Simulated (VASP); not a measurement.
# Cd2PCl (R-3m) in VASP: electric field gradients with PBE

Aim: the electric field gradients of Cd2PCl with PBE.

All numbers are computed with VASP 6.6.1; they aren't measurements. Logs are shortened: lines on timing, memory, paths and dates and some standing lists are left out, and cuts for length are marked.

## 1. The structure

Symmetry: R-3m, No. 166, trigonal system. Conventional cell: a = 4.042 Å, b = 4.042 Å, c = 19.611 Å, α = 90.00°, β = 90.00°, γ = 120.00°. Cd (site symmetry 3m) is surrounded by 3 P at 2.68 Å and 3 Cl at 3.05 Å. Around P (site symmetry -3m) lie 6 Cd at 2.68 Å. Cl (site symmetry -3m) is surrounded by 6 Cd at 3.05 Å.

The cell comes from a database or a generator and needn't be the stable form of this composition.

## 2. Electric field gradients, PBE

The input, INCAR:

```
PREC     = Accurate       # precision mode
ENCUT    = 520            # plane-wave cutoff, eV
EDIFF    = 1E-8           # SCF threshold, eV
ISMEAR   = -1             # smearing method
SIGMA    = 0.15           # smearing width, eV
LREAL    = False          # projectors in reciprocal space
LASPH    = True           # aspherical terms in the spheres
NELM     = 100            # most SCF steps
ALGO     = Fast           # electronic algorithm
ISIF     = 2              # what is computed and relaxed
LWAVE    = False          # write WAVECAR
LCHARG   = False          # write CHGCAR
GGA      = PE             # functional
LEFG     = True         
NBANDS   = 26             # bands
```

The input, KPOINTS:

```
Automatic mesh
0
Gamma
  12 12 12
```

The input, POSCAR:

```
Cd2PCl
1.0
    2.0207522505      1.1666818558      6.5369190398
   -2.0207522505      1.1666818558      6.5369190398
    0.0000000000     -2.3333637115      6.5369190398
Cd P Cl
2 1 1
Direct
    0.2334718106      0.2334718106      0.2334718106
    0.7665281894      0.7665281894      0.7665281894
    0.5000000000      0.5000000000      0.5000000000
    0.0000000000      0.0000000000      0.0000000000
```

Potentials or basis: VASP PAW PBE potentials, release 64 (Cd, P, Cl).

Started as:

```sh
> cat potpaw_PBE.64/Cd/POTCAR potpaw_PBE.64/P/POTCAR potpaw_PBE.64/Cl/POTCAR > POTCAR
> mpirun -np 1 vasp_std > vasp.out
```

OUTCAR:

```text
PREC = Accurate
   ENCUT = 520
   EDIFF = 1E-8
   ISMEAR = -1
   LREAL = False
   LASPH = True
   NELM = 100
   ISIF = 2
   GGA = PE

 ion  position               nearest neighbor table
   1  0.233  0.233  0.233-   3 2.68   3 2.68   3 2.68   4 3.05   4 3.05   4 3.05   2 3.51   2 3.51
                             2 3.51
   2  0.767  0.767  0.767-   3 2.68   3 2.68   3 2.68   4 3.05   4 3.05   4 3.05   1 3.51   1 3.51
                             1 3.51
   3  0.500  0.500  0.500-   1 2.68   2 2.68   1 2.68   1 2.68   2 2.68   2 2.68
   4  0.000  0.000  0.000-   2 3.05   1 3.05   2 3.05   2 3.05   1 3.05   1 3.05

  LATTYP: Found a trigonal (rhomboedric) cell.
 ALAT       =     6.9408858760
 COS(alpha) =     0.8304778973

  Lattice vectors:

 A1 = (   2.0207522505,   1.1666818558,   6.5369190398)
 A2 = (  -2.0207522505,   1.1666818558,   6.5369190398)
 A3 = (   0.0000000000,  -2.3333637115,   6.5369190398)

Analysis of symmetry for initial positions (statically):
=====================================================================
 Subroutine PRICEL returns:
 Original cell was already a primitive cell.

 Routine SETGRP: Setting up the symmetry group for a
 trigonal (rhombohedral) supercell.

 Subroutine GETGRP returns: Found 12 space group operations
 (whereof 12 operations were pure point group operations)
 out of a pool of 12 trial point group operations.

The static configuration has the point symmetry D_3d.

Analysis of symmetry for dynamics (positions and initial velocities):
=====================================================================
 Subroutine PRICEL returns:
 Original cell was already a primitive cell.

 Routine SETGRP: Setting up the symmetry group for a
 trigonal (rhombohedral) supercell.

 Subroutine GETGRP returns: Found 12 space group operations
 (whereof 12 operations were pure point group operations)
 out of a pool of 12 trial point group operations.

The dynamic configuration has the point symmetry D_3d.

 Subroutine INISYM returns: Found 12 space group operations
 (whereof 12 operations are pure point group operations),
 and found     1 'primitive' translations

----------------------------------------------------------------------------------------

                                     Primitive cell

  volume of cell :      92.4677

  direct lattice vectors                    reciprocal lattice vectors
     2.020752251  1.166681856  6.536919040     0.247432608  0.142855283  0.050992422
    -2.020752251  1.166681856  6.536919040    -0.247432608  0.142855283  0.050992422
     0.000000000 -2.333363712  6.536919040     0.000000000 -0.285710566  0.050992422

  length of vectors
     6.940885876  6.940885876  6.940885876     0.290225351  0.290225351  0.290225351

  position of ions in fractional coordinates (direct lattice)
     0.233471811  0.233471811  0.233471811
     0.766528189  0.766528189  0.766528189
     0.500000000  0.500000000  0.500000000
     0.000000000  0.000000000  0.000000000

  ion indices of the primitive-cell ions
   primitive index   ion index
                 1           1
                 2           2
                 3           3
                 4           4

----------------------------------------------------------------------------------------

 KPOINTS: Automatic mesh

Automatic generation of k-mesh.
 Grid dimensions read from file:
 generate k-points for:   12   12   12

 Generating k-lattice:

  Cartesian coordinates                     Fractional coordinates (reciprocal lattice)
     0.020619384  0.011904607  0.004249368     0.083333333  0.000000000  0.000000000
    -0.020619384  0.011904607  0.004249368     0.000000000  0.083333333  0.000000000
     0.000000000 -0.023809214  0.004249368     0.000000000  0.000000000  0.083333333

  Length of vectors
     0.024185446  0.024185446  0.024185446

  Shift w.r.t. Gamma in fractional coordinates (k-lattice)
     0.000000000  0.000000000  0.000000000

 Subroutine IBZKPT returns following result:
 ===========================================

 Found    189 irreducible k-points:

 Following reciprocal coordinates:
            Coordinates               Weight
  0.000000  0.000000  0.000000      1.000000
  0.083333 -0.000000 -0.000000      6.000000
  0.166667 -0.000000 -0.000000      6.000000
  0.250000 -0.000000  0.000000      6.000000
  0.333333  0.000000  0.000000      6.000000
  0.416667 -0.000000 -0.000000      6.000000
[... 16 lines left out ...]
  0.500000  0.166667 -0.000000     12.000000
 -0.416667  0.166667  0.000000     12.000000
 [... further k-points ...]
   k-points           NKPTS =    189   k-points in BZ     NKDIM =    189   number of bands    NBANDS=     26
   number of dos      NEDOS =    301   number of ions     NIONS =      4
   total plane-waves  NPLWV = 157464
   dimension x,y,z NGX =    54 NGY =   54 NGZ =   54
   dimension x,y,z NGXF=   108 NGYF=  108 NGZF=  108
   ions per type =               2   1   1
   NGX,Y,Z   is equivalent  to a cutoff of  12.93, 12.93, 12.93 a.u.
   NGXF,Y,Z  is equivalent  to a cutoff of  25.87, 25.87, 25.87 a.u.
 SYSTEM =  unknown system
   PREC   = accura    normal or accurate (medium, high low for compatibility)
   ISTART =      0    job   : 0-new  1-cont  2-samecut
   ICHARG =      2    charge: 1-file 2-atom 10-const
   ISPIN  =      1    spin polarized calculation?
   LNONCOLLINEAR =      F non collinear calculations
   LSORBIT =      F    spin-orbit coupling
   LASPH  =      T    aspherical Exc in radial PAW
   ENCUT  =  520.0 eV  38.22 Ry    6.18 a.u.  12.91 12.91 12.91*2*pi/ulx,y,z
   NELM   =    100;   NELMIN=  2; NELMDL= -5     # of ELM steps
   EDIFF  = 0.1E-07   stopping-criterion for ELM
   LREAL  =      F    real-space projection
   EDIFFG = 0.1E-06   stopping-criterion for IOM
   NSW    =      0    number of steps for IOM
   IBRION =     -1    ionic relax: 0-MD 1-quasi-New 2-CG
   NFREE  =      0    steps in history (QN), initial steepest desc. (CG)
   ISIF   =      2    stress and relaxation
   ISYM   =      2    0-nonsym 1-usesym 2-fastsym
   POTIM  = 0.5000    time-step for ionic-motion
   TEBEG  =    0.0;   TEEND  =   0.0 temperature during run
   PSTRESS=    0.0 pullay stress
   NELECT =      36.0000    total number of electrons
   NUPDOWN=      -1.0000    fix difference up-down
   EMIN   =  10.00;   EMAX   =-10.00  energy-range for DOS
   EFERMI =   0.00;   METHOD = LEGACY
   ISMEAR =    -1;   SIGMA  =   0.15  broadening in eV -4-tet -1-fermi 0-gaus
   EFERMI_NEDOS =   21; number of points for ismear=-14 and -15
   IALGO  =     68    algorithm
   IMIX   =      4    mixing-type and parameters
     AMIX     =   0.40;   BMIX     =  1.00
     AMIX_MAG =   1.60;   BMIX_MAG =  1.00
  volume/ion in A,a.u.               =      23.12       156.00
  Fermi-wavevector in a.u.,A,eV,Ry     =   1.195398  2.258974 19.442390  1.428975
  Thomas-Fermi vector in A             =   2.331364
   LORBIT       =      0    0 simple, 1 ext, 2 COOP (PROOUT), +10 PAW based schemes
   GGA     = PE    functional components
   LHFCALC =     F    Hartree Fock is set to
   AEXX    =    0.0000 exact exchange contribution
   IVDW    =     0    specifies the selected vdW correction
   LEPSILON=     F    determine dielectric tensor
   LRPA    =     F    only Hartree local field effects (RPA)
 non-spin polarized calculation
 RMM-DIIS sequential band-by-band and
  energy-cutoff  :      520.00
  volume of cell :       92.47
 maximum number of plane-waves:      2517
 NGX is ok and might be reduce to    54
   NGX = 25   NGY = 25   NGZ = 25

 number of electron      36.0000004 magnetization

 Free energy of the ion-electron system (eV)
  ---------------------------------------------------
  ext. energy  EPLUGINS =         0.00000000
  ---------------------------------------------------
  free energy    TOTEN  =       -10.05563645 eV

  energy without entropy =      -10.00594615  energy(sigma->0) =      -10.03079130

 E-fermi :   2.8725     XC(G=0):  -9.7203

 val. band max:        2.8709865153   @ k =  -0.3333  -0.4167   0.0833
 cond. band min:       2.8800756895   @ k =   0.2500   0.2500   0.1667
 fundamental gap:      0.0090891742
 Fermi energy:         2.8724542396

 k-point     1 :       0.0000    0.0000    0.0000
  band No.  band energies     occupation
      1     -12.8015      2.00000
      2      -7.9835      2.00000
      3      -5.9068      2.00000
      4      -5.9068      2.00000
      5      -5.8337      2.00000
      6      -5.6951      2.00000
[... 18 lines left out ...]
     25      11.0965      0.00000
     26      11.0965      0.00000

 k-point     2 :       0.0833   -0.0000   -0.0000
  band No.  band energies     occupation
      1     -12.7883      2.00000
      2      -7.9659      2.00000
      3      -5.8975      2.00000
      4      -5.8656      2.00000
      5      -5.8167      2.00000
      6      -5.6961      2.00000
[... 18 lines left out ...]
     25      10.8956      0.00000
     26      10.9290      0.00000

 k-point     3 :       0.1667   -0.0000   -0.0000
  band No.  band energies     occupation
      1     -12.7522      2.00000
      2      -7.9150      2.00000
      3      -5.8757      2.00000
      4      -5.7905      2.00000
      5      -5.7751      2.00000
      6      -5.6852      2.00000
[... 572 lines left out ...]
 k-point    23 :       0.5000    0.1667   -0.0000
  band No.  band energies     occupation
      1     -12.6021      2.00000
      2      -7.6953      2.00000
      3      -5.8483      2.00000
      4      -5.7254      2.00000
      5      -5.7017      2.00000
      6      -5.6446      2.00000
[... 18 lines left out ...]
     25      10.0826      0.00000
     26      10.6473      0.00000

 k-point    24 :      -0.4167    0.1667    0.0000
  band No.  band energies     occupation
      1     -12.5906      2.00000
      2      -7.6809      2.00000
      3      -5.8522      2.00000
      4      -5.7202      2.00000
      5      -5.7140      2.00000
      6      -5.6484      2.00000
[... 18 lines left out ...]
     25      10.0232      0.00000
     26      10.8239      0.00000

 [... further k-points ...]

------------------------ aborting loop because EDIFF is reached ----------------------------------------

  FORCE on cell =-STRESS in cart. coord.  units (eV):
  Direction    XX          YY          ZZ          XY          YZ          ZX
  --------------------------------------------------------------------------------------
  -------------------------------------------------------------------------------------
  Total        0.1598351      0.1598351      0.1176481      0.0000000      0.0000000      0.0000000
  in kB        2.7694451      2.7694451      2.0384761      0.0000000      0.0000000      0.0000000
  external PRESSURE =       2.5257888 kB  Pullay stress =       0.0000000 kB

 VOLUME and BASIS-vectors are now :
 -----------------------------------------------------------------------------
  energy-cutoff  :      520.00
  volume of cell :       92.47
      direct lattice vectors                 reciprocal lattice vectors
     2.020752251  1.166681856  6.536919040     0.247432608  0.142855283  0.050992422
    -2.020752251  1.166681856  6.536919040    -0.247432608  0.142855283  0.050992422
     0.000000000 -2.333363712  6.536919040     0.000000000 -0.285710566  0.050992422

 POSITION                                       TOTAL-FORCE (eV/Angst)
 -----------------------------------------------------------------------------------
      0.00000      0.00000      4.57856         0.000000      0.000000      0.015547
      0.00000      0.00000     15.03220         0.000000     -0.000000     -0.015547
      0.00000      0.00000      9.80538        -0.000000      0.000000      0.000000
      0.00000      0.00000      0.00000         0.000000      0.000000     -0.000000
 -----------------------------------------------------------------------------------
    total drift:                               -0.000000     -0.000000      0.000000

  FREE ENERGIE OF THE ION-ELECTRON SYSTEM (eV)
  ---------------------------------------------------
  free  energy   TOTEN  =       -10.0556364458 eV

  energy  without entropy=      -10.0059461469  energy(sigma->0) =      -10.03079130

 Electric field gradients (V/A^2)
---------------------------------------------------------------------
 ion       V_xx      V_yy      V_zz      V_xy      V_xz      V_yz
---------------------------------------------------------------------
   1     -36.784   -36.784    73.568    -0.000     0.000    -0.000
   2     -36.784   -36.784    73.568    -0.000     0.000    -0.000
   3       2.380     2.380    -4.760     0.000    -0.000    -0.000
   4       3.253     3.253    -6.505     0.000     0.000    -0.000
---------------------------------------------------------------------

 Electric field gradients after diagonalization (V/A^2)
 (convention: |V_zz| > |V_xx| > |V_yy|)
----------------------------------------------------------------------
 ion       V_xx      V_yy      V_zz     asymmetry (V_yy - V_xx)/ V_zz
----------------------------------------------------------------------
   1     -36.784   -36.784    73.568       0.000
   2     -36.784   -36.784    73.568       0.000
   3       2.380     2.380    -4.760       0.000
   4       3.253     3.253    -6.505       0.000
----------------------------------------------------------------------

           NMR quadrupolar parameters

 Cq : quadrupolar parameter    Cq=e*Q*V_zz/h
 eta: asymmetry parameters     (V_yy - V_xx)/ V_zz
 Q  : nuclear electric quadrupole moment in mb (millibarn)
----------------------------------------------------------------------
 ion       Cq(MHz)       eta       Q (mb)
----------------------------------------------------------------------
   1       0.178       0.000       1.000
   2       0.178       0.000       1.000
   3      -0.012       0.000       1.000
   4      -0.016       0.000       1.000
----------------------------------------------------------------------
```

Wall time 15 min (1 thread of AMD EPYC 9R45 (Zen 5), shared host); peak memory 0.66 GiB.

Results:

```yaml
Free_energy: -10.0556 eV
Pressure: 0.3 GPa
Largest_force: 0.016 eV/Å
Band_gap_on_the_k_mesh: none (metal or under the smearing width)
```

Forces in eV/Å, atoms in the order of the input:
```
Cd   0.000  0.000  0.016
Cd   0.000  0.000 -0.016
P    0.000  0.000  0.000
Cl   0.000  0.000  0.000
```

Levels at points of the mesh, in eV from the Fermi level:
```
           k point  band 16  band 17  band 18  band 19  band 20  band 21
(0.00, 0.00, 0.00)    -1.75    -0.17     0.16     0.16     2.60     4.56
(0.50, 0.00, 0.00)    -3.46    -1.98    -1.19     0.67     2.25     3.89
(0.50, 0.50, 0.00)    -3.32    -1.05    -0.85    -0.72     2.65     4.41
(0.50, 0.50, 0.50)    -3.15     0.12     0.12     1.82     2.73     4.31
```

Electric field gradients, principal values (V/Å²):
```csv
atom,Vxx,Vyy,Vzz
1 Cd,-36.784,-36.784,73.568
2 Cd,-36.784,-36.784,73.568
3 P,2.380,2.380,-4.760
4 Cl,3.253,3.253,-6.505
```
